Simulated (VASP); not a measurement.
Method: PBEsol GGA, VASP's PBE PAW potentials (set 64) (plane waves; VASP).

A VASP calculation is set up with these files.

INCAR:
```
# general
SYSTEM   =  Sb2Te3
PREC     =  Accurate
ENCUT    =  400
LREAL    =  .False.
LASPH    =  .True.

# electronic loop
EDIFF    =  1E-7
NELM     =  100
ALGO     =  Normal
LMAXMIX  =  4

# smearing
ISMEAR   =  -5

# functional
GGA      =  PS

# ions
ISIF     =  2

# output
LWAVE    =  .False.
LCHARG   =  .True.
LORBIT   =  11
NEDOS    =  601

# other
LEFG     =  .True.
```

POSCAR:
```
Sb2Te3
9.9978840
  1.0000000074  -0.2138414384  -0.0032452222
  1.0000000074   0.2138414384  -0.0032452222
  0.9554651673   0.0000000000   0.3644518178
Sb Te
2 3
Cartesian
  1.1793062221   0.0000000000   0.1428357463
  1.7761589601   0.0000000000   0.2151256271
  2.0000000148   0.0000000000  -0.0064904444
  0.6212424594   0.0000000000   0.0752439262
  2.3342227228  -0.0000000000   0.2827174472
```

KPOINTS:
```
Automatic mesh
0
Gamma
7 7 7
0 0 0
```

POTCAR, in this order: Sb Te (PBE.64 set). Program: vasp_std.

Without a dispersion term in the relaxation, distances and binding between the weakly bound layers, chains or molecules are unreliable, and so is what depends on them. Unless said otherwise, spin-orbit coupling is left out, though it shifts the bands of the heavy elements here.

Problem. Predict the energy per atom (σ→0), band gap (on the k-mesh).

Solution. 
```json
{
  "energy per atom (σ→0)": "-392.0 kJ/mol-atom",
  "band gap (on the k-mesh)": "0.14 eV"
}
```

OSZICAR:
```
...
DAV:   9    -0.203151813048E+02    0.86262E-04   -0.48174E-03  1836   0.326E-01    0.295E-01
DAV:  10    -0.203152361564E+02   -0.54852E-04   -0.38605E-04  1860   0.122E-01    0.102E-01
DAV:  11    -0.203152198936E+02    0.16263E-04   -0.14053E-04  2126   0.681E-02    0.204E-02
DAV:  12    -0.203152224750E+02   -0.25814E-05   -0.35879E-05  2290   0.308E-02    0.184E-02
DAV:  13    -0.203152225552E+02   -0.80172E-07   -0.26357E-06  2016   0.932E-03    0.110E-02
DAV:  14    -0.203152222796E+02    0.27560E-06   -0.12601E-06  2142   0.657E-03    0.686E-03
DAV:  15    -0.203152221961E+02    0.83492E-07   -0.37329E-07  1700   0.283E-03
   1 F= -.20315222E+02 E0= -.20315222E+02  d E =0.000000E+00
```

The compound is Sb2Te3 in the tetradymite structure. It was relaxed first.
